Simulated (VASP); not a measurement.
Calculation: PBEsol GGA, VASP's PBE PAW potentials (set 64) (plane waves; VASP).

VASP input:

File POSCAR:
```
Cs
5.2255990
 -0.5744742992   0.5787828564   0.5787828564
  0.5744742992  -0.5701657420   0.5701657420
  0.5744742992   0.5701657420  -0.5701657420
Cs
1
Direct
  0.0000000000   0.0000000000   0.0000000000
```

**KPOINTS**
```
kpoints
0
gamma
 8 8 8
```

INCAR:
```
SYSTEM=Cs
PREC=Accurate; ENCUT=480; LREAL=F
LASPH=T
EDIFF=1E-7; NELM=100; ALGO=Normal
LMAXMIX=4
ISMEAR=1; SIGMA=0.1
GGA=PS
ISIF=2
LWAVE=F; LCHARG=F
```

POTCAR, in this order: Cs_sv (PBE.64 set). Program: vasp_std.

Output

File OSZICAR:
```
       N       E                     dE             d eps       ncg     rms          rms(c)
DAV:   1     0.520511208579E+02    0.52051E+02   -0.28394E+03  1520   0.733E+02
DAV:   2     0.349823703587E+01   -0.48553E+02   -0.48056E+02  2024   0.122E+02
DAV:   3    -0.882305143248E+00   -0.43805E+01   -0.43796E+01  1584   0.442E+01
DAV:   4    -0.936235347273E+00   -0.53930E-01   -0.53927E-01  2840   0.604E+00
DAV:   5    -0.936259878091E+00   -0.24531E-04   -0.24531E-04  1872   0.836E-02    0.131E-01
DAV:   6    -0.935940019161E+00    0.31986E-03   -0.12451E-03  2696   0.206E-01    0.899E-02
DAV:   7    -0.936118330496E+00   -0.17831E-03   -0.31197E-03  2040   0.348E-01    0.336E-02
DAV:   8    -0.936177045403E+00   -0.58715E-04   -0.98259E-05  2176   0.853E-02    0.529E-03
DAV:   9    -0.936178441089E+00   -0.13957E-05   -0.28614E-06  2680   0.110E-02    0.290E-03
DAV:  10    -0.936178029715E+00    0.41137E-06   -0.66847E-07  2376   0.515E-03    0.402E-04
DAV:  11    -0.936178073457E+00   -0.43742E-07   -0.13291E-08  1528   0.853E-04
   1 F= -.93617807E+00 E0= -.93522581E+00  d E =-.285679E-02
```

### OUTCAR
```
------------------------ aborting loop because EDIFF is reached ----------------------------------------
  FORCE on cell =-STRESS in cart. coord.  units (eV):
  Direction    XX          YY          ZZ          XY          YZ          ZX
  --------------------------------------------------------------------------------------
  Total        0.0021123      0.0022146      0.0022146      0.0000000     -0.0018881     -0.0000000
  in kB        0.0312758      0.0327907      0.0327907      0.0000000     -0.0279562     -0.0000000
  external PRESSURE =       0.0322857 kB  Pullay stress =       0.0000000 kB
  volume of cell :      108.21
      direct lattice vectors                 reciprocal lattice vectors
    -3.001972323  3.024487116  3.024487116     0.000000000  0.165317285  0.165317285
     3.001972323 -2.979457531  2.979457531     0.166557165 -0.001249249  0.166566535
     3.001972323  2.979457531 -2.979457531     0.166557165  0.166566535 -0.001249249
 POSITION                                       TOTAL-FORCE (eV/Angst)
 -----------------------------------------------------------------------------------
      0.00000      0.00000      0.00000         0.000000      0.000000      0.000000
 -----------------------------------------------------------------------------------
    total drift:                               -0.000000      0.000000     -0.000000
  FREE ENERGIE OF THE ION-ELECTRON SYSTEM (eV)
  ---------------------------------------------------
  free  energy   TOTEN  =        -0.9361780735 eV

  energy  without entropy=       -0.9333212810  energy(sigma->0) =       -0.93522581
```
(Selected blocks of OUTCAR.)

File OUTCAR:
```
 val. band max:        0.5318500618   @ k =  -0.0000   0.5000  -0.0000

 cond. band min:       0.5382692870   @ k =   0.1250   0.3750  -0.0000


 Fermi energy:         0.5355168115

 k-point     1 :       0.0000    0.0000    0.0000
  band No.  band energies     occupation
      1     -23.2851      2.00000
      2      -9.9968      2.00000
      3      -9.9944      2.00000
      4      -9.9921      2.00000
      5      -1.2213      2.00000
      6       3.0256      0.00000
      7       3.0563      0.00000
      8       3.0939      0.00000

 k-point     2 :       0.1250    0.0000    0.0000
  band No.  band energies     occupation
      1     -23.2838      2.00000
      2     -10.0219      2.00000
      3     -10.0021      2.00000
      4      -9.9922      2.00000
      5      -1.0417      2.00000
      6       2.8404      0.00000
      7       2.8466      0.00000
      8       3.2761      0.00000

 k-point     3 :       0.2500    0.0000    0.0000
  band No.  band energies     occupation
      1     -23.2809      2.00000
      2     -10.0811      2.00000
      3     -10.0208      2.00000
      4      -9.9927      2.00000
      5      -0.5474      2.00000
      6       2.2495     -0.00000
      7       2.5123     -0.00000
      8       3.8164      0.00000

 k-point     4 :       0.3750    0.0000    0.0000
  band No.  band energies     occupation
      1     -23.2779      2.00000
      2     -10.1384      2.00000
      3     -10.0392      2.00000
      4      -9.9931      2.00000
      5       0.1087      2.00000
      6       1.7111     -0.00000
      7       2.2544     -0.00000
      8       3.9534      0.00000

 k-point     5 :       0.5000    0.0000    0.0000
  band No.  band energies     occupation
      1     -23.2766      2.00000
      2     -10.1616      2.00000
      3     -10.0468      2.00000
      4      -9.9933      2.00000
      5       0.5136      1.36119
      6       1.4345     -0.00000
      7       2.1615     -0.00000
...
```

Unless said otherwise, spin-orbit coupling is left out, though it shifts the bands of the heavy elements here.

The compound is Cs in the bcc structure. This cell was sheared on purpose (yz strain of 0.0075). The shear stress isn't converged with the k-mesh and smearing: states near the Fermi level are sampled too coarsely at 8×8×8, and the stress comes out far too small to give a shear constant.
